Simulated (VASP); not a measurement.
# LaTl3 (Pm-3m) in VASP: further runs

Runs on LaTl3. Level: PBEsol. Tasks: single point, relaxation of cell and atoms.

All numbers are computed with VASP 6.6.1; they aren't measurements. Logs are shortened: lines on timing, memory, paths and dates and some standing lists are left out, and cuts for length are marked.

## (1) The cell of the first run

The structure is cubic, space group Pm-3m (No. 221). The conventional cell has a = 4.799 Å, b = 4.799 Å, c = 4.799 Å, α = 90.00°, β = 90.00°, γ = 90.00°. Within 4.5 Å of La (site symmetry m-3m) lie 12 Tl at 3.39 Å. Within 4.5 Å of Tl (site symmetry 4/mmm) lie 4 La at 3.39 Å and 8 Tl at 3.39 Å.

## (2) Single point, PBEsol

The input, INCAR:

```
PREC = Accurate ; ENCUT = 520
EDIFF = 1E-6 ; ISMEAR = 1
SIGMA = 0.1 ; LREAL = False
LASPH = True ; NELM = 60
ALGO = Normal ; ISIF = 2
LWAVE = False ; LCHARG = True
GGA = PS ; LELF = True
LVHAR = True ; NBANDS = 33
```

The input, KPOINTS:

```
Automatic mesh
0
Gamma
  5 5 5
```

The input, POSCAR:

```
LaTl3
1.0
    4.7989267983      0.0000000000      0.0000000000
    0.0000000000      4.7989267983      0.0000000000
    0.0000000000      0.0000000000      4.7989267983
La Tl
1 3
Direct
    0.0000000000      0.0000000000      0.0000000000
    0.0000000000      0.5000000000      0.5000000000
    0.5000000000      0.0000000000      0.5000000000
    0.5000000000      0.5000000000      0.0000000000
```

Potentials or basis: VASP PAW PBE potentials, release 64 (La, Tl_d).

Launch:

```
$ cat potpaw_PBE.64/La/POTCAR potpaw_PBE.64/Tl_d/POTCAR > POTCAR
$ mpirun -np 1 vasp_std > vasp.out
```

OUTCAR:

```text
PREC = Accurate
   ENCUT = 520
   EDIFF = 1E-6
   ISMEAR = 1
   LREAL = False
   LASPH = True
   NELM = 60
   ISIF = 2
   GGA = PS

 ion  position               nearest neighbor table
   1  0.000  0.000  0.000-   2 3.39   3 3.39   4 3.39   2 3.39   3 3.39   2 3.39   4 3.39   2 3.39
                             3 3.39   4 3.39   3 3.39   4 3.39
   2  0.000  0.500  0.500-   1 3.39   3 3.39   4 3.39   1 3.39   4 3.39   1 3.39   3 3.39   1 3.39
                             3 3.39   4 3.39   4 3.39   3 3.39
   3  0.500  0.000  0.500-   1 3.39   2 3.39   4 3.39   1 3.39   4 3.39   2 3.39   4 3.39   4 3.39
                             1 3.39   2 3.39   1 3.39   2 3.39
   4  0.500  0.500  0.000-   1 3.39   2 3.39   3 3.39   2 3.39   3 3.39   1 3.39   3 3.39   3 3.39
                             1 3.39   2 3.39   2 3.39   1 3.39

  LATTYP: Found a simple cubic cell.
 ALAT       =     4.7989267983

  Lattice vectors:

 A1 = (   4.7989267983,   0.0000000000,   0.0000000000)
 A2 = (   0.0000000000,   4.7989267983,   0.0000000000)
 A3 = (   0.0000000000,   0.0000000000,   4.7989267983)

Analysis of symmetry for initial positions (statically):
=====================================================================
 Subroutine PRICEL returns:
 Original cell was already a primitive cell.

 Routine SETGRP: Setting up the symmetry group for a
 simple cubic supercell.

 Subroutine GETGRP returns: Found 48 space group operations
 (whereof 48 operations were pure point group operations)
 out of a pool of 48 trial point group operations.

The static configuration has the point symmetry O_h .

Analysis of symmetry for dynamics (positions and initial velocities):
=====================================================================
 Subroutine PRICEL returns:
 Original cell was already a primitive cell.

 Routine SETGRP: Setting up the symmetry group for a
 simple cubic supercell.

 Subroutine GETGRP returns: Found 48 space group operations
 (whereof 48 operations were pure point group operations)
 out of a pool of 48 trial point group operations.

The dynamic configuration has the point symmetry O_h .

 Subroutine INISYM returns: Found 48 space group operations
 (whereof 48 operations are pure point group operations),
 and found     1 'primitive' translations

----------------------------------------------------------------------------------------

                                     Primitive cell

  volume of cell :     110.5178

  direct lattice vectors                    reciprocal lattice vectors
     4.798926798  0.000000000  0.000000000     0.208379924  0.000000000  0.000000000
     0.000000000  4.798926798  0.000000000     0.000000000  0.208379924  0.000000000
     0.000000000  0.000000000  4.798926798     0.000000000  0.000000000  0.208379924

  length of vectors
     4.798926798  4.798926798  4.798926798     0.208379924  0.208379924  0.208379924

  position of ions in fractional coordinates (direct lattice)
     0.000000000  0.000000000  0.000000000
     0.000000000  0.500000000  0.500000000
     0.500000000  0.000000000  0.500000000
     0.500000000  0.500000000  0.000000000

  ion indices of the primitive-cell ions
   primitive index   ion index
                 1           1
                 2           2
                 3           3
                 4           4

----------------------------------------------------------------------------------------

 KPOINTS: Automatic mesh

Automatic generation of k-mesh.
 Grid dimensions read from file:
 generate k-points for:    5    5    5

 Generating k-lattice:

  Cartesian coordinates                     Fractional coordinates (reciprocal lattice)
     0.041675985  0.000000000  0.000000000     0.200000000  0.000000000  0.000000000
     0.000000000  0.041675985  0.000000000     0.000000000  0.200000000  0.000000000
     0.000000000  0.000000000  0.041675985     0.000000000  0.000000000  0.200000000

  Length of vectors
     0.041675985  0.041675985  0.041675985

  Shift w.r.t. Gamma in fractional coordinates (k-lattice)
     0.000000000  0.000000000  0.000000000

 Subroutine IBZKPT returns following result:
 ===========================================

 Found     10 irreducible k-points:

 Following reciprocal coordinates:
            Coordinates               Weight
  0.000000  0.000000  0.000000      1.000000
  0.200000  0.000000  0.000000      6.000000
  0.400000  0.000000  0.000000      6.000000
  0.200000  0.200000  0.000000     12.000000
  0.400000  0.200000  0.000000     24.000000
  0.400000  0.400000  0.000000     12.000000
  0.200000  0.200000  0.200000      8.000000
  0.400000  0.200000  0.200000     24.000000
  0.400000  0.400000  0.200000     24.000000
  0.400000  0.400000  0.400000      8.000000
   k-points           NKPTS =     10   k-points in BZ     NKDIM =     10   number of bands    NBANDS=     33
   number of dos      NEDOS =    301   number of ions     NIONS =      4
   total plane-waves  NPLWV =  46656
   dimension x,y,z NGX =    36 NGY =   36 NGZ =   36
   dimension x,y,z NGXF=    72 NGYF=   72 NGZF=   72
   ions per type =               1   3
   NGX,Y,Z   is equivalent  to a cutoff of  12.47, 12.47, 12.47 a.u.
   NGXF,Y,Z  is equivalent  to a cutoff of  24.94, 24.94, 24.94 a.u.
 SYSTEM =  unknown system
   PREC   = accura    normal or accurate (medium, high low for compatibility)
   ISTART =      0    job   : 0-new  1-cont  2-samecut
   ICHARG =      2    charge: 1-file 2-atom 10-const
   ISPIN  =      1    spin polarized calculation?
   LNONCOLLINEAR =      F non collinear calculations
   LSORBIT =      F    spin-orbit coupling
   LASPH  =      T    aspherical Exc in radial PAW
   ENCUT  =  520.0 eV  38.22 Ry    6.18 a.u.   8.92  8.92  8.92*2*pi/ulx,y,z
   NELM   =     60;   NELMIN=  2; NELMDL= -5     # of ELM steps
   EDIFF  = 0.1E-05   stopping-criterion for ELM
   LREAL  =      F    real-space projection
   EDIFFG = 0.1E-04   stopping-criterion for IOM
   NSW    =      0    number of steps for IOM
   IBRION =     -1    ionic relax: 0-MD 1-quasi-New 2-CG
   NFREE  =      0    steps in history (QN), initial steepest desc. (CG)
   ISIF   =      2    stress and relaxation
   ISYM   =      2    0-nonsym 1-usesym 2-fastsym
   POTIM  = 0.5000    time-step for ionic-motion
   TEBEG  =    0.0;   TEEND  =   0.0 temperature during run
   PSTRESS=    0.0 pullay stress
   NELECT =      50.0000    total number of electrons
   NUPDOWN=      -1.0000    fix difference up-down
   EMIN   =  10.00;   EMAX   =-10.00  energy-range for DOS
   EFERMI =   0.00;   METHOD = LEGACY
   ISMEAR =     1;   SIGMA  =   0.10  broadening in eV -4-tet -1-fermi 0-gaus
   EFERMI_NEDOS =   21; number of points for ismear=-14 and -15
   IALGO  =     38    algorithm
   IMIX   =      4    mixing-type and parameters
     AMIX     =   0.40;   BMIX     =  1.00
     AMIX_MAG =   1.60;   BMIX_MAG =  1.00
  volume/ion in A,a.u.               =      27.63       186.45
  Fermi-wavevector in a.u.,A,eV,Ry     =   1.256765  2.374941 21.489831  1.579458
  Thomas-Fermi vector in A             =   2.390457
   LORBIT       =      0    0 simple, 1 ext, 2 COOP (PROOUT), +10 PAW based schemes
   GGA     = PS    functional components
   LHFCALC =     F    Hartree Fock is set to
   AEXX    =    0.0000 exact exchange contribution
   IVDW    =     0    specifies the selected vdW correction
   LEPSILON=     F    determine dielectric tensor
   LRPA    =     F    only Hartree local field effects (RPA)
 non-spin polarized calculation
 Methfessel and Paxton  Order N= 1 SIGMA  =   0.10
  energy-cutoff  :      520.00
  volume of cell :      110.52
 maximum number of plane-waves:      2995
 NGX is ok and might be reduce to    36
   NGX = 17   NGY = 17   NGZ = 17

 number of electron      50.0000026 magnetization

 Free energy of the ion-electron system (eV)
  ---------------------------------------------------
  ext. energy  EPLUGINS =         0.00000000
  ---------------------------------------------------
  free energy    TOTEN  =       -14.88904978 eV

  energy without entropy =      -14.88461699  energy(sigma->0) =      -14.88757218

 E-fermi :   7.6562     XC(G=0): -10.6755

 val. band max:        7.6256800108   @ k =   0.2000   0.2000   0.0000
 cond. band min:       7.6961515548   @ k =   0.4000   0.4000   0.0000
 fundamental gap:      0.0704715439
 Fermi energy:         7.6562357886

 k-point     1 :       0.0000    0.0000    0.0000
  band No.  band energies     occupation
      1     -24.9532      2.00000
      2      -8.6902      2.00000
      3      -8.6902      2.00000
      4      -8.6902      2.00000
      5      -3.9710      2.00000
      6      -3.9687      2.00000
[... 25 lines left out ...]
     32      10.0370      0.00000
     33      10.3099      0.00000

 k-point     2 :       0.2000    0.0000    0.0000
  band No.  band energies     occupation
      1     -24.9517      2.00000
      2      -8.7546      2.00000
      3      -8.6991      2.00000
      4      -8.6991      2.00000
      5      -3.9484      2.00000
      6      -3.9056      2.00000
[... 25 lines left out ...]
     32      10.0029      0.00000
     33      10.1580      0.00000

 k-point     3 :       0.4000    0.0000    0.0000
  band No.  band energies     occupation
      1     -24.9492      2.00000
      2      -8.8544      2.00000
      3      -8.7133      2.00000
      4      -8.7133      2.00000
      5      -3.9103      2.00000
      6      -3.7596      2.00000
[... 25 lines left out ...]
     32       9.8796      0.00000
     33      10.0623      0.00000

 k-point     4 :       0.2000    0.2000    0.0000
  band No.  band energies     occupation
      1     -24.9503      2.00000
      2      -8.7703      2.00000
      3      -8.7376      2.00000
      4      -8.7073      2.00000
      5      -3.8917      2.00000
      6      -3.8885      2.00000
[... 169 lines left out ...]
     32       9.8547      0.00000
     33       9.9770      0.00000

 k-point     9 :       0.4000    0.4000    0.2000
  band No.  band energies     occupation
      1     -24.9452      2.00000
      2      -8.8097      2.00000
      3      -8.7947      2.00000
      4      -8.7456      2.00000
      5      -3.8062      2.00000
      6      -3.7414      2.00000
[... 25 lines left out ...]
     32       9.8426      0.00000
     33       9.9077      0.00000

 k-point    10 :       0.4000    0.4000    0.4000
  band No.  band energies     occupation
      1     -24.9439      2.00000
      2      -8.7872      2.00000
      3      -8.7694      2.00000
      4      -8.7694      2.00000
      5      -3.8389      2.00000
      6      -3.7855      2.00000
[... 25 lines left out ...]
     32       9.7874      0.00000
     33       9.9175      0.00000

------------------------ aborting loop because EDIFF is reached ----------------------------------------

  FORCE on cell =-STRESS in cart. coord.  units (eV):
  Direction    XX          YY          ZZ          XY          YZ          ZX
  --------------------------------------------------------------------------------------
  -------------------------------------------------------------------------------------
  Total       -0.0688386     -0.0688386     -0.0688386      0.0000000      0.0000000     -0.0000000
  in kB       -0.9979528     -0.9979528     -0.9979528      0.0000000      0.0000000     -0.0000000
  external PRESSURE =      -0.9979528 kB  Pullay stress =       0.0000000 kB

 VOLUME and BASIS-vectors are now :
 -----------------------------------------------------------------------------
  energy-cutoff  :      520.00
  volume of cell :      110.52
      direct lattice vectors                 reciprocal lattice vectors
     4.798926798  0.000000000  0.000000000     0.208379924  0.000000000  0.000000000
     0.000000000  4.798926798  0.000000000     0.000000000  0.208379924  0.000000000
     0.000000000  0.000000000  4.798926798     0.000000000  0.000000000  0.208379924

 POSITION                                       TOTAL-FORCE (eV/Angst)
 -----------------------------------------------------------------------------------
      0.00000      0.00000      0.00000         0.000000      0.000000      0.000000
      0.00000      2.39946      2.39946         0.000000      0.000000      0.000000
      2.39946      0.00000      2.39946         0.000000      0.000000      0.000000
      2.39946      2.39946      0.00000         0.000000      0.000000      0.000000
 -----------------------------------------------------------------------------------
    total drift:                                0.000000      0.000000      0.000000

  FREE ENERGIE OF THE ION-ELECTRON SYSTEM (eV)
  ---------------------------------------------------
  free  energy   TOTEN  =       -14.8890497816 eV

  energy  without entropy=      -14.8846169912  energy(sigma->0) =      -14.88757218
```

Run time: 25 s. Hardware: 1 thread of AMD EPYC 9R45 (Zen 5), shared host; peak memory 0.19 GiB.

Results:

- Free energy: -14.8890 eV
- Pressure: -0.1 GPa
- Band gap on the k mesh: zero (band 25 reaches 7.70 eV, above the bottom of band 26 at 6.60 eV)

Caveat: the PAW data sets were made with another functional, which shifts forces and pressure a little; spin-orbit coupling is left out, which moves the levels of the heavy elements.

## (3) Relaxation of cell and atoms, PBEsol

This run uses another cell than the first one, of 28.34 Å³/atom, 1.026 times its volume.

The input, INCAR:

```
  PREC = Accurate
  ENCUT = 600
  EDIFF = 1E-6
  ISMEAR = 1
  SIGMA = 0.1
  LREAL = F
  LASPH = T
  NELM = 100
  ALGO = Normal
  ISIF = 3
  LWAVE = F
  LCHARG = F
  GGA = PS
  IBRION = 2
  NSW = 80
  EDIFFG = -0.03
```

The input, KPOINTS:

```
regular mesh
0
Gamma
  5 5 5
```

The input, POSCAR:

```
LaTl3
1.0
    4.8400000000      0.0000000000      0.0000000000
    0.0000000000      4.8400000000      0.0000000000
    0.0000000000      0.0000000000      4.8400000000
La Tl
1 3
Direct
    0.0000000000      0.0000000000      0.0000000000
    0.0000000000      0.5000000000      0.5000000000
    0.5000000000      0.0000000000      0.5000000000
    0.5000000000      0.5000000000      0.0000000000
```

Potentials or basis: VASP PAW PBE potentials, release 64 (La, Tl_d).

Launch:

```
$ cat potpaw_PBE.64/La/POTCAR potpaw_PBE.64/Tl_d/POTCAR > POTCAR
$ mpirun -np 1 vasp_std > vasp.out
```

It took 69 s on 1 thread of AMD EPYC 9R45 (Zen 5), shared host; peak memory 0.24 GiB.

The run converged. Its results:

| Quantity | Value |
| --- | --- |
| Free energy | -14.8898 eV |
| Relaxed volume | 27.61 Å³/atom |
| Relaxed cell | a = 4.798 Å, b = 4.798 Å, c = 4.798 Å, α = 90.00°, β = 90.00°, γ = 90.00° |
| Space group after relaxing (to 0.05 Å) | Pm-3m (No. 221) |
| Energy gained by relaxing | 3.2 meV/atom |
| Ionic steps | 3 |
| Pressure after relaxing | 0.0 GPa |
| Band gap on the k mesh | zero (band 25 reaches 7.70 eV, above the bottom of band 26 at 6.61 eV) |

Step by step:
```csv
step,energy change (eV),largest force (eV/Å),pressure (GPa),volume (Å³)
1,0.0000,0.0000,-1.35,113.38
2,-0.0113,0.0000,0.47,109.52
3,-0.0126,0.0000,-0.02,110.45
```

Final structure:
```
La Tl
1.0
     4.79790    0.00000    0.00000
     0.00000    4.79790    0.00000
     0.00000    0.00000    4.79790
La Tl
1 3
Direct
  0.00000 0.00000 0.00000
  0.00000 0.50000 0.50000
  0.50000 0.00000 0.50000
  0.50000 0.50000 0.00000
```

Levels at points of the mesh, in eV from the Fermi level:
| k point | band 23 | band 24 | band 25 | band 26 | band 27 | band 28 |
| --- | --- | --- | --- | --- | --- | --- |
| (0.00, 0.00, 0.00) | -0.82 | -0.82 | -0.82 | 1.65 | 1.65 | 1.65 |

Caveat: the PAW data sets were made with another functional, which shifts forces and pressure a little; spin-orbit coupling is left out, which moves the levels of the heavy elements.
